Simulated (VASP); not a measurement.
Enthalpies of GaN started in several structure types, each of which keeps its space group, in meV/atom over the wurtzite form. Calculation: PBEsol GGA, VASP's PBE PAW potentials (set 64) (plane waves; VASP).

```csv
P (GPa),zinc blende,rock salt,wurtzite,CsCl type,NiAs type
0,6,437,0,1602,574
5,6,378,0,1558,522
10,6,321,0,1513,471
20,6,214,0,1425,376
30,6,113,0,1338,286
45,7,-27,0,1212,160
```

### Question
Which of these forms is stable at each pressure?

### Answer
The wurtzite form is lowest at zero pressure; rock salt takes over from wurtzite near 42 GPa (by linear interpolation, static lattice, among these forms alone).

Structures that changed their space group on the way, and pressures that one of them lacks, are left out.
